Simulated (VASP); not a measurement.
# A metal, barrier and metal stack: ZrN/WSe2/ZrN, part 2 of 3

Wanted: work functions of both faces and the states inside the barrier.

VASP 6.6.1; PBE, no spin polarisation; plane waves and PAW (Zr_sv, N, Se, W).

So far. Step 2 (Surface relaxation): The run used up its steps with a largest force of 0.12 eV/Å at its last finished step, so it is continued.

**3. Going on with the relaxation**

The relaxation goes on from its last finished geometry.

Contents of INCAR:

```
SYSTEM = Zr2WSe2N2
PREC = Normal
ENCUT = 400
EDIFF = 1E-05
NELM = 120
ISMEAR = -1
SIGMA = 0.1
LREAL = Auto
ALGO = Fast
GGA = PE
NBANDS = 66
LORBIT = 11
LWAVE = .FALSE.
LCHARG = .FALSE.
KPAR = 4
IBRION = 1
NSW = 60
ISIF = 2
EDIFFG = -0.03
POTIM = 0.3
MAXMIX = 40
IDIPOL = 3
LDIPOL = .TRUE.
DIPOL = 0.5 0.5 0.5
```

Contents of POSCAR:

```
Zr2WSe2N2
1.0
    3.3000000000      0.0000000000      0.0000000000
   -1.6500000000      2.8578838325      0.0000000000
    0.0000000000      0.0000000000     39.5463160094
Zr N Se W
4 4 4 2
Direct
    0.3333333300      0.6666666700      0.1938849881
    0.0000000000      0.0000000000      0.2634694043
    0.0000000000      0.0000000000      0.7360630152
    0.6666666700      0.3333333300      0.8057852335
    0.6666666700      0.3333333300      0.2201278132
    0.3333333300      0.6666666700      0.2827401825
    0.6666666700      0.3333333300      0.7167625261
    0.3333333300      0.6666666700      0.7795726404
    0.6666666700      0.3333333300      0.3664736859
    0.6666666700      0.3333333300      0.4517069269
    0.3333333300      0.6666666700      0.5489489913
    0.3333333300      0.6666666700      0.6339792395
    0.3333333300      0.6666666700      0.4090440070
    0.0000000000      0.0000000000      0.5914413462
```

Contents of KPOINTS:

```
Automatic mesh
0
Gamma
9 9 1
0 0 0
```

Potentials, in the order of the species: Zr_sv, N, Se and W (PBE family, release 64).

Run with:

```console
$ mpirun -np 4 vasp_std
```

What it wrote:

```text
[... set-up lines as in an earlier step ...]
 entering main loop
       N       E                     dE             d eps       ncg     rms          rms(c)
DAV:   1     0.802592144863E+03    0.80259E+03   -0.44538E+04  1776   0.116E+03
DAV:   2    -0.408707505791E+02   -0.84346E+03   -0.81914E+03  1920   0.344E+02
DAV:   3    -0.129888380832E+03   -0.89018E+02   -0.87712E+02  2284   0.979E+01
DAV:   4    -0.137335310002E+03   -0.74469E+01   -0.74102E+01  2616   0.245E+01
DAV:   5    -0.137806300852E+03   -0.47099E+00   -0.47070E+00  2424   0.459E+00    0.541E+01
RMM:   6    -0.119613226015E+03    0.18193E+02   -0.99885E+01  1840   0.245E+01    0.227E+01
RMM:   7    -0.242160849828E+03   -0.12255E+03   -0.68649E+01  1899   0.152E+01    0.398E+01
RMM:   8    -0.232627685594E+03    0.95332E+01   -0.77333E+01  2056   0.141E+01    0.368E+01
RMM:   9    -0.181390399726E+03    0.51237E+02   -0.32176E+01  1950   0.119E+01    0.313E+01
RMM:  10    -0.143926326049E+03    0.37464E+02   -0.32132E+01  2105   0.119E+01    0.227E+01
RMM:  11    -0.124786308142E+03    0.19140E+02   -0.17848E+01  2038   0.101E+01    0.116E+01
RMM:  12    -0.128162538023E+03   -0.33762E+01   -0.64420E+00  2007   0.516E+00    0.905E+00
RMM:  13    -0.119140888637E+03    0.90216E+01   -0.22497E+00  2038   0.335E+00    0.535E+00
RMM:  14    -0.118473607147E+03    0.66728E+00   -0.88363E-01  2351   0.189E+00    0.421E+00
RMM:  15    -0.118772339711E+03   -0.29873E+00   -0.27559E-01  2287   0.123E+00    0.458E+00
RMM:  16    -0.119116059560E+03   -0.34372E+00   -0.34124E-01  2325   0.126E+00    0.527E+00
RMM:  17    -0.118149645758E+03    0.96641E+00   -0.28549E-01  2392   0.112E+00    0.220E+00
RMM:  18    -0.118198995003E+03   -0.49349E-01   -0.11100E-01  2341   0.828E-01    0.223E+00
RMM:  19    -0.118106822914E+03    0.92172E-01   -0.30279E-01  2372   0.132E+00    0.163E+00
RMM:  20    -0.118015506156E+03    0.91317E-01   -0.10875E-01  2490   0.687E-01    0.609E-01
RMM:  21    -0.118006946973E+03    0.85592E-02   -0.22423E-02  2550   0.353E-01    0.486E-01
RMM:  22    -0.117997901666E+03    0.90453E-02   -0.11087E-02  2464   0.240E-01    0.392E-01
RMM:  23    -0.117988238484E+03    0.96632E-02   -0.75034E-03  2426   0.197E-01    0.339E-01
RMM:  24    -0.117980912176E+03    0.73263E-02   -0.70259E-03  2391   0.190E-01    0.255E-01
RMM:  25    -0.117975756505E+03    0.51557E-02   -0.27821E-03  2377   0.125E-01    0.201E-01
RMM:  26    -0.117970405117E+03    0.53514E-02   -0.35542E-03  2391   0.118E-01    0.142E-01
RMM:  27    -0.117967587224E+03    0.28179E-02   -0.15480E-03  2391   0.807E-02    0.108E-01
RMM:  28    -0.117962964101E+03    0.46231E-02   -0.28498E-03  2384   0.957E-02    0.996E-02
RMM:  29    -0.117962433306E+03    0.53079E-03   -0.59930E-04  2398   0.506E-02    0.915E-02
RMM:  30    -0.117960536106E+03    0.18972E-02   -0.10288E-03  2252   0.546E-02    0.543E-02
RMM:  31    -0.117960214400E+03    0.32171E-03   -0.38412E-04  2271   0.399E-02    0.400E-02
RMM:  32    -0.117960038232E+03    0.17617E-03   -0.17835E-04  2073   0.265E-02    0.279E-02
RMM:  33    -0.117959965731E+03    0.72501E-04   -0.14622E-04  2026   0.253E-02    0.107E-02
RMM:  34    -0.117959958277E+03    0.74542E-05   -0.66646E-05  1549   0.167E-02
   1 F= -.11795996E+03 E0= -.11784825E+03  d E =-.117960E+03
 BRION: g(F)=  0.159E-02 g(S)=  0.000E+00
 bond charge predicted
       N       E                     dE             d eps       ncg     rms          rms(c)
DAV:   1    -0.117960900009E+03   -0.93428E-03   -0.16126E-01  1870   0.175E+00    0.143E-01
RMM:   2    -0.117962900134E+03   -0.20001E-02   -0.64426E-03  1736   0.268E-01    0.128E-01
RMM:   3    -0.117962091583E+03    0.80855E-03   -0.22264E-03  1797   0.137E-01    0.114E-01
RMM:   4    -0.117962094361E+03   -0.27780E-05   -0.77204E-04  1722   0.789E-02    0.901E-02
RMM:   5    -0.117961525770E+03    0.56859E-03   -0.18466E-03  1645   0.835E-02    0.462E-02
RMM:   6    -0.117961246187E+03    0.27958E-03   -0.43760E-04  1700   0.526E-02    0.396E-02
RMM:   7    -0.117961211729E+03    0.34458E-04   -0.94240E-05  1605   0.271E-02    0.192E-02
RMM:   8    -0.117961197957E+03    0.13771E-04   -0.40419E-05  1358   0.139E-02    0.128E-02
RMM:   9    -0.117961192256E+03    0.57013E-05   -0.18395E-05  1072   0.937E-03
   2 F= -.11796119E+03 E0= -.11785046E+03  d E =-.123398E-02
[...]
3 F= -.11796193E+03 E0= -.11785213E+03  d E =-.733648E-03
[...]
4 F= -.11796229E+03 E0= -.11785355E+03  d E =-.367099E-03
[...]
5 F= -.11796246E+03 E0= -.11785391E+03  d E =-.162930E-03
 BRION: g(F)=  0.705E-04 g(S)=  0.000E+00 retain N=  3 mean eig= 5.18
 eig:   3.361  6.087  6.087
 bond charge predicted
       N       E                     dE             d eps       ncg     rms          rms(c)
DAV:   1    -0.117962528260E+03   -0.69604E-04   -0.91918E-02  1710   0.121E+00    0.542E-02
RMM:   2    -0.117962629117E+03   -0.10086E-03   -0.12556E-03  1692   0.155E-01    0.121E-02
RMM:   3    -0.117962650752E+03   -0.21635E-04   -0.24197E-04  1828   0.497E-02    0.889E-03
RMM:   4    -0.117962653529E+03   -0.27776E-05   -0.43344E-05  1248   0.195E-02
   6 F= -.11796265E+03 E0= -.11785410E+03  d E =-.197596E-03
 BRION: g(F)=  0.472E-04 g(S)=  0.000E+00 retain N=  1 mean eig= 3.41
 eig:   3.414
 reached required accuracy - stopping structural energy minimisation
```

The job ended after 87 s (4 MPI ranks of Intel Xeon 6975P-C (Granite Rapids), shared host; peak memory 1.3 GiB; 5.7 min of CPU time).

OUTCAR, selected parts (step 3):

```text
The static configuration has the point symmetry C_3v.

 Found     12 irreducible k-points:

   NELECT =     104.0000    total number of electrons

 dipolmoment           0.000000      0.000000     -0.000010 electrons x Angstroem

 E-fermi :   2.8631

 k-point     1 :       0.0000    0.0000    0.0000
  band No.  band energies     occupation
    ...
     48       1.5098      2.00000
     49       1.9337      1.99982
     50       1.9402      1.99980
     51       2.2665      1.99489
     52       2.5657      1.90282
     53       4.0258      0.00002
     54       4.0259      0.00002
     55       4.0270      0.00002
     56       4.0271      0.00002
     57       4.6765      0.00000
    ...

 k-point     2 :       0.1111   -0.0000    0.0000
  band No.  band energies     occupation
    ...
     48       1.6561      1.99999
     49       2.1421      1.99852
     50       2.1698      1.99805
     51       2.2433      1.99594
     52       2.4360      1.97247
     53       3.6682      0.00064
     54       3.6710      0.00062
     55       3.9826      0.00003
     56       3.9829      0.00003
     57       4.5399      0.00000
    ...

  Total        3.0108411      3.0108411     -1.2756363     -0.0000000      0.0000000      0.0000000
  in kB       12.9340304     12.9340304     -5.4799036     -0.0000000      0.0000000      0.0000000
  external PRESSURE =       6.7960524 kB  Pullay stress =       0.0000000 kB

 POSITION                                       TOTAL-FORCE (eV/Angst)
 -----------------------------------------------------------------------------------
     -0.00000      1.90526      7.67372        -0.000000      0.000000     -0.010541
     -0.00000     -0.00000     10.41746         0.000000     -0.000000     -0.010272
     -0.00000     -0.00000     29.11613         0.000000     -0.000000      0.012506
      1.65000      0.95263     31.85837        -0.000000      0.000000      0.012449
      1.65000      0.95263      8.70113         0.000000     -0.000000     -0.004574
     -0.00000      1.90526     11.16979        -0.000000      0.000000     -0.012562
      1.65000      0.95263     28.36056         0.000000      0.000000      0.023222
     -0.00000      1.90526     30.82906         0.000000     -0.000000      0.011049
      1.65000      0.95263     14.49496         0.000000     -0.000000      0.000515
      1.65000      0.95263     17.86007        -0.000000     -0.000000     -0.000945
     -0.00000      1.90526     21.70620         0.000000     -0.000000     -0.015169
     -0.00000      1.90526     25.07078        -0.000000     -0.000000     -0.002411
     -0.00000      1.90526     16.17722         0.000000     -0.000000      0.001533
     -0.00000     -0.00000     23.38876        -0.000000     -0.000000     -0.004801
 -----------------------------------------------------------------------------------
    total drift:                               -0.000002     -0.000005     -0.017655

  FREE ENERGIE OF THE ION-ELECTRON SYSTEM (eV)
  ---------------------------------------------------
  free  energy   TOTEN  =      -117.9626535291 eV

  energy  without entropy=     -117.7455469014  energy(sigma->0) =     -117.85410022

 reached required accuracy - stopping structural energy minimisation

 vacuum level on the upper side and lower side of the slab         7.400         7.394

 total charge
# of ion       s       p       d       tot
------------------------------------------
    1        2.187   6.005   1.641   9.832
    2        2.195   6.039   1.676   9.910
    3        2.195   6.039   1.675   9.909
    4        2.187   6.005   1.640   9.831
    5        1.271   2.385   0.000   3.656
    6        1.295   2.426   0.000   3.721
    7        1.295   2.424   0.000   3.719
    8        1.271   2.384   0.000   3.655
    9        1.477   2.343   0.067   3.886
   10        1.475   2.346   0.067   3.888
   11        1.475   2.347   0.067   3.888
   12        1.477   2.343   0.067   3.887
   13        0.534   0.613   4.165   5.312
   14        0.534   0.613   4.165   5.312
--------------------------------------------------
tot         20.868  44.310  15.229  80.406

[... 7 parts as in an earlier step ...]

[... 6 further parts left out ...]
```

CONTCAR:

```
Zr2WSe2N2
   1.00000000000000
     3.2999999999999998    0.0000000000000000    0.0000000000000000
    -1.6499999999999999    2.8578838325000002    0.0000000000000000
     0.0000000000000000    0.0000000000000000   39.5463160094000017
  Zr              N               Se              W
     4     4     4     2
Direct
     0.3333333300000021    0.6666666699999979    0.1940439683016377
    -0.0000000000000000   -0.0000000000000000    0.2634243386354168
    -0.0000000000000000   -0.0000000000000000    0.7362539827377210
     0.6666666699999979    0.3333333300000021    0.8055962866142519
     0.6666666699999979    0.3333333300000021    0.2200236670907859
     0.3333333300000021    0.6666666699999979    0.2824482472522294
     0.6666666699999979    0.3333333300000021    0.7171480566689625
     0.3333333300000021    0.6666666699999979    0.7795684094038935
     0.6666666699999979    0.3333333300000021    0.3665311724597663
     0.6666666699999979    0.3333333300000021    0.4516240229298966
     0.3333333300000021    0.6666666699999979    0.5488805252574881
     0.3333333300000021    0.6666666699999979    0.6339599478547988
     0.3333333300000021    0.6666666699999979    0.4090702377209923
    -0.0000000000000000   -0.0000000000000000    0.5914271371721597
```

This run has no spin polarisation, although W can carry a moment. LASPH is off, so gradient terms of the non-spherical density inside the spheres are left out; for open d or f shells this can shift gaps and moments. The data set W keeps the semicore shell frozen, which is cheaper and a little less accurate. The run keeps the 6 symmetry operations of its start, so it cannot find a distortion of lower symmetry.

Step by step:

| step | energy less that of the first step (eV) | largest force (eV/Å) |
| --- | --- | --- |
| 1 | 0.0000 | 0.1130 |
| 2 | -0.0012 | 0.0822 |
| 3 | -0.0020 | 0.0571 |
| 4 | -0.0023 | 0.0385 |
| 5 | -0.0025 | 0.0312 |
| 6 | -0.0027 | 0.0232 |

The atoms that moved most (Å):

| atom | dx | dy | dz | length |
| --- | --- | --- | --- | --- |
| N7 | 0.000 | 0.000 | 0.015 | 0.015 |
| N6 | 0.000 | 0.000 | -0.012 | 0.012 |
| Zr3 | 0.000 | 0.000 | 0.008 | 0.008 |
| Zr4 | 0.000 | 0.000 | -0.007 | 0.007 |
| Zr1 | 0.000 | 0.000 | 0.006 | 0.006 |

The relaxed structure:

```cif
data_structure
_symmetry_space_group_name_H-M 'P 1'
_symmetry_Int_Tables_number 1
_cell_length_a 3.3000
_cell_length_b 3.3000
_cell_length_c 39.5463
_cell_angle_alpha 90.000
_cell_angle_beta 90.000
_cell_angle_gamma 120.000
_cell_volume 372.96
loop_
_atom_site_label
_atom_site_type_symbol
_atom_site_fract_x
_atom_site_fract_y
_atom_site_fract_z
_atom_site_occupancy
Zr1 Zr 0.33333 0.66667 0.19404 1
Zr2 Zr 0.00000 0.00000 0.26342 1
Zr3 Zr 0.00000 0.00000 0.73625 1
Zr4 Zr 0.66667 0.33333 0.80560 1
N5 N 0.66667 0.33333 0.22002 1
N6 N 0.33333 0.66667 0.28245 1
N7 N 0.66667 0.33333 0.71715 1
N8 N 0.33333 0.66667 0.77957 1
Se9 Se 0.66667 0.33333 0.36653 1
Se10 Se 0.66667 0.33333 0.45162 1
Se11 Se 0.33333 0.66667 0.54888 1
Se12 Se 0.33333 0.66667 0.63396 1
W13 W 0.33333 0.66667 0.40907 1
W14 W 0.00000 0.00000 0.59143 1
```

This step gave:

```yaml
electronic_cycles: 63
electrons: 104
free_energy_toten: -117.9627 eV
energy_at_zero_smearing: -117.8541 eV
fermi_energy: 2.863 eV
metallic: yes
dipole_moment: 0, 0, -1.00e-5 e·Å
```

The run ended after 6 ionic steps, 0.003 eV below its first step, once the forces on the free atoms met EDIFFG = -0.03.

(Part 2 of 3 ends here.)

[Lines on the potential files, build, host, timing and source positions are cut from VASP's logs without a mark.]

[Logs are printed without paths, hosts, clocks, repeated set-up lines and the standing remarks that a program may print on its own settings, such as how far it seeks lower states.]

[Hosts, paths, dates, database ids (printed as entryN), source tags and the programs' standing remarks are cut or masked in the printed files.]

[Runs that stopped without an error message from VASP are left out.]

[In band tables of VASP the shares of atoms and orbitals are scaled to a sum of 1 inside the atoms' spheres.]
